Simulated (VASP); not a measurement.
All values below come from SCAN meta-GGA, VASP's PBE PAW potentials (set 64) (plane waves; VASP 6.6.1).

Input for VASP

### POSCAR
```
Cu3Au
1.0
  3.6336312728   0.0000000000   0.0000000000
  0.0000000000   3.6336312728   0.0000000000
  0.0000000000   0.0000000000   3.6336312728
Cu Au
3 1
Direct
  0.0000000000   0.5000000000   0.5000000000
  0.5000000000   0.0000000000   0.5000000000
  0.5000000000   0.5000000000   0.0000000000
  0.0000000000   0.0000000000   0.0000000000
```

File KPOINTS:
```
Automatic mesh
0
Gamma
8 8 8
0 0 0
```

**INCAR**
```
SYSTEM = Cu3Au
PREC = Accurate
ENCUT = 520
EDIFF = 1E-7
NELM = 100
ALGO = Normal
LREAL = .FALSE.
LASPH = .TRUE.
ISMEAR = 1
SIGMA = 0.1
METAGGA = SCAN
LMIXTAU = .TRUE.
LMAXMIX = 6
LWAVE = .FALSE.
LCHARG = .FALSE.
ISIF = 2
```

POTCAR, in this order: Cu Au (PBE.64 set). Program: vasp_std.

The run wrote:

File OSZICAR:
```
       N       E                     dE             d eps       ncg     rms          rms(c)
DAV:   1     0.250582529054E+03    0.25058E+03   -0.21580E+04  1940   0.289E+03
DAV:   2    -0.949273567372E+02   -0.34551E+03   -0.33656E+03  1820   0.457E+02
DAV:   3    -0.126385323607E+03   -0.31458E+02   -0.30156E+02  2158   0.181E+02
DAV:   4    -0.127323073985E+03   -0.93775E+00   -0.93266E+00  2558   0.352E+01
DAV:   5    -0.127332671346E+03   -0.95974E-02   -0.95919E-02  2648   0.298E+00    0.186E+01
DAV:   6    -0.115908409109E+03    0.11424E+02   -0.40284E+01  2016   0.139E+02    0.814E+00
DAV:   7    -0.114916587471E+03    0.99182E+00   -0.10926E+01  2186   0.102E+02    0.658E+00
DAV:   8    -0.114876553849E+03    0.40034E-01   -0.58339E-01  2712   0.131E+01    0.407E+00
DAV:   9    -0.114840847725E+03    0.35706E-01   -0.45939E-01  2798   0.142E+01    0.129E+00
DAV:  10    -0.114829713641E+03    0.11134E-01   -0.17225E-01  2860   0.975E+00    0.384E-01
DAV:  11    -0.114831750226E+03   -0.20366E-02   -0.13442E-02  2550   0.141E+00    0.301E-01
DAV:  12    -0.114829019698E+03    0.27305E-02   -0.12953E-02  2664   0.268E+00    0.311E-01
DAV:  13    -0.114829925083E+03   -0.90538E-03   -0.31432E-03  2662   0.124E+00    0.866E-02
DAV:  14    -0.114830248380E+03   -0.32330E-03   -0.25972E-04  2444   0.146E-01    0.887E-03
DAV:  15    -0.114830049093E+03    0.19929E-03   -0.70646E-05  2070   0.939E-02    0.261E-02
DAV:  16    -0.114830093803E+03   -0.44710E-04   -0.19885E-05  2798   0.861E-02    0.456E-03
DAV:  17    -0.114830099754E+03   -0.59504E-05   -0.37889E-06  1908   0.240E-02    0.156E-03
DAV:  18    -0.114830105446E+03   -0.56921E-05   -0.36495E-07  1616   0.133E-02    0.557E-04
DAV:  19    -0.114830105898E+03   -0.45211E-06   -0.86540E-08   984   0.412E-03    0.243E-04
DAV:  20    -0.114830105771E+03    0.12676E-06   -0.34245E-08   964   0.336E-03    0.376E-04
DAV:  21    -0.114830104714E+03    0.10570E-05   -0.98117E-09   952   0.216E-03    0.246E-04
DAV:  22    -0.114830104517E+03    0.19666E-06   -0.36245E-09   936   0.776E-04    0.164E-04
DAV:  23    -0.114830104394E+03    0.12375E-06   -0.11896E-09   928   0.634E-04    0.537E-05
DAV:  24    -0.114830104167E+03    0.22612E-06   -0.82625E-10   924   0.351E-04    0.377E-05
DAV:  25    -0.114830104222E+03   -0.55018E-07   -0.19909E-10   922   0.223E-04
   1 F= -.11483010E+03 E0= -.11482921E+03  d E =-.269737E-02
```

File OUTCAR:
```
------------------------ aborting loop because EDIFF is reached ----------------------------------------
  FORCE on cell =-STRESS in cart. coord.  units (eV):
  Direction    XX          YY          ZZ          XY          YZ          ZX
  --------------------------------------------------------------------------------------
  Total        3.7992379      3.7992379      3.7992379     -0.0000000     -0.0000000      0.0000000
  in kB      126.8774683    126.8774683    126.8774683     -0.0000000     -0.0000000      0.0000000
  external PRESSURE =     126.8774683 kB  Pullay stress =       0.0000000 kB
  volume of cell :       47.98
      direct lattice vectors                 reciprocal lattice vectors
     3.633631273  0.000000000  0.000000000     0.275206790  0.000000000  0.000000000
     0.000000000  3.633631273  0.000000000     0.000000000  0.275206790  0.000000000
     0.000000000  0.000000000  3.633631273     0.000000000  0.000000000  0.275206790
 POSITION                                       TOTAL-FORCE (eV/Angst)
 -----------------------------------------------------------------------------------
      0.00000      1.81682      1.81682         0.000000      0.000000      0.000000
      1.81682      0.00000      1.81682         0.000000      0.000000      0.000000
      1.81682      1.81682      0.00000         0.000000      0.000000      0.000000
      0.00000      0.00000      0.00000         0.000000      0.000000      0.000000
 -----------------------------------------------------------------------------------
    total drift:                                0.000000      0.000000      0.000000
  FREE ENERGIE OF THE ION-ELECTRON SYSTEM (eV)
  ---------------------------------------------------
  free  energy   TOTEN  =      -114.8301042225 eV

  energy  without entropy=     -114.8274068542  energy(sigma->0) =     -114.82920510
```
(Selected blocks of OUTCAR.)

File OUTCAR:
```
 val. band max:        9.4034203315   @ k =   0.3750   0.3750   0.0000

 cond. band min:       9.4268069975   @ k =   0.3750   0.3750   0.1250


 Fermi energy:         9.4096249050

 k-point     1 :       0.0000    0.0000    0.0000
  band No.  band energies     occupation
      1      -1.6728      2.00000
      2       1.9014      2.00000
      3       1.9014      2.00000
      4       2.8785      2.00000
      5       2.8785      2.00000
      6       2.8785      2.00000
      7       4.0243      2.00000
      8       5.7566      2.00000
      9       5.7566      2.00000
     10       5.7566      2.00000
     11       6.7500      2.00000
     12       6.7500      2.00000
     13       7.3889      2.00000
     14       7.5177      2.00000
     15       7.5177      2.00000
     16       7.5896      2.00000
     17       7.5896      2.00000
     18       7.5896      2.00000
     19       7.9183      2.00000
     20       7.9183      2.00000
     21       7.9183      2.00000
     22      10.3984     -0.00000
     23      10.3984     -0.00000
     24      10.3984     -0.00000
     25      16.0119      0.00000
     26      18.1970      0.00000

 k-point     2 :       0.1250    0.0000    0.0000
  band No.  band energies     occupation
      1      -1.4632      2.00000
      2       1.9808      2.00000
      3       2.0096      2.00000
      4       2.9258      2.00000
      5       2.9338      2.00000
      6       2.9338      2.00000
      7       4.0766      2.00000
      8       5.6931      2.00000
      9       5.7995      2.00000
     10       5.7995      2.00000
     11       6.6750      2.00000
     12       6.7759      2.00000
     13       7.2683      2.00000
     14       7.2683      2.00000
     15       7.3290      2.00000
     16       7.4204      2.00000
     17       7.4630      2.00000
     18       7.5898      2.00000
     19       7.6434      2.00000
     20       7.6434      2.00000
     21       7.9174      2.00000
     22       9.3696      1.62133
...
```

Unless said otherwise, spin-orbit coupling is left out, though it shifts the bands of the heavy elements here.

The compound is Cu3Au in the L1_2 structure. This cell is one point of a volume scan, at 0.94 of the reference volume.
